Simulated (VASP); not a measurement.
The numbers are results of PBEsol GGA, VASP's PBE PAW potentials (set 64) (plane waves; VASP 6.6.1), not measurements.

VASP input:

POSCAR:
```
Pb
4.9284980
  0.0000000000   0.5000000148   0.5000000148
  0.5000000148   0.0000000000   0.5000000148
  0.5000000148   0.5000000148   0.0000000000
Pb
1
Cartesian
  0.0000000000   0.0000000000   0.0000000000
```

File KPOINTS:
```
k-points along high-symmetry lines
15
Line-mode
Reciprocal
  0.000000   0.000000   0.000000 ! GAMMA
  0.500000   0.000000   0.500000 ! X

  0.500000   0.000000   0.500000 ! X
  0.625000   0.250000   0.625000 ! U

  0.375000   0.375000   0.750000 ! K
  0.000000   0.000000   0.000000 ! GAMMA

  0.000000   0.000000   0.000000 ! GAMMA
  0.500000   0.500000   0.500000 ! L

  0.500000   0.500000   0.500000 ! L
  0.500000   0.250000   0.750000 ! W

  0.500000   0.250000   0.750000 ! W
  0.500000   0.000000   0.500000 ! X
```

### INCAR
```
ALGO = Normal
EDIFF = 1E-7
ENCUT = 400
GGA = PS
ICHARG = 11
ISMEAR = 0
LASPH = T
LCHARG = F
LMAXMIX = 4
LORBIT = 11
LREAL = F
LWAVE = F
NELM = 100
PREC = Accurate
SIGMA = 0.05
SYSTEM = Pb
```

POTCAR, in this order: Pb_d (PBE.64 set). Program: vasp_std. Read from the step before: CHGCAR.

Output of the run:

File OSZICAR:
```
       N       E                     dE             d eps       ncg     rms          rms(c)
DAV:   1     0.938282484397E+02    0.93828E+02   -0.64258E+03  2026   0.125E+03
DAV:   2    -0.142654571956E+00   -0.93971E+02   -0.92185E+02  2055   0.303E+02
DAV:   3    -0.429942456960E+01   -0.41568E+01   -0.41201E+01  2313   0.754E+01
DAV:   4    -0.438597543373E+01   -0.86551E-01   -0.86529E-01  2428   0.117E+01
DAV:   5    -0.438952659621E+01   -0.35512E-02   -0.35511E-02  2509   0.203E+00
DAV:   6    -0.438966998587E+01   -0.14339E-03   -0.14339E-03  2653   0.330E-01
DAV:   7    -0.438967178758E+01   -0.18017E-05   -0.18020E-05  2541   0.346E-02
DAV:   8    -0.438967185507E+01   -0.67493E-07   -0.66941E-07  1772   0.476E-03
   1 F= -.43896719E+01 E0= -.43889162E+01  d E =-.151138E-02
```

OUTCAR:
```
 val. band max:        7.5062211854   @ k =   0.5000   0.2321   0.7321

 cond. band min:       7.5207790746   @ k =   0.5714   0.1429   0.5714



 k-point     1 :       0.0000    0.0000    0.0000
  band No.  band energies     occupation
      1      -9.7466      2.00000
      2      -9.7466      2.00000
      3      -9.7466      2.00000
      4      -9.5990      2.00000
      5      -9.5990      2.00000
      6      -4.6094      2.00000
      7      14.7637      0.00000
      8      14.7637      0.00000
      9      14.7637      0.00000
     10      17.0200      0.00000
     11      18.7316      0.00000

 k-point     2 :       0.0357    0.0000    0.0357
  band No.  band energies     occupation
      1      -9.7488      2.00000
      2      -9.7428      2.00000
      3      -9.7428      2.00000
      4      -9.6012      2.00000
      5      -9.5974      2.00000
      6      -4.5762      2.00000
      7      14.5173      0.00000
      8      14.6039      0.00000
      9      14.6039      0.00000
     10      16.8973      0.00000
     11      19.0138      0.00000

 k-point     3 :       0.0714    0.0000    0.0714
  band No.  band energies     occupation
      1      -9.7552      2.00000
      2      -9.7315      2.00000
      3      -9.7315      2.00000
      4      -9.6079      2.00000
      5      -9.5926      2.00000
      6      -4.4765      2.00000
      7      13.9198      0.00000
      8      14.1870      0.00000
      9      14.1870      0.00000
     10      16.5984      0.00000
     11      19.5779      0.00000

 k-point     4 :       0.1071    0.0000    0.1071
  band No.  band energies     occupation
      1      -9.7656      2.00000
      2      -9.7133      2.00000
      3      -9.7133      2.00000
      4      -9.6191      2.00000
      5      -9.5850      2.00000
      6      -4.3104      2.00000
      7      13.1621      0.00000
      8      13.6284      0.00000
      9      13.6284      0.00000
     10      16.2292      0.00000
...
```

The density is held fixed in this step, so its total energy and stress have no physical meaning. Unless said otherwise, spin-orbit coupling is left out, though it shifts the bands of the heavy elements here.

The crystal is Pb in the fcc structure, a metal. The "val. band max" and "cond. band min" in OUTCAR are only the nearest levels below and above the Fermi level among the k-points of the path, so the small difference between them is no band gap. It was relaxed first.
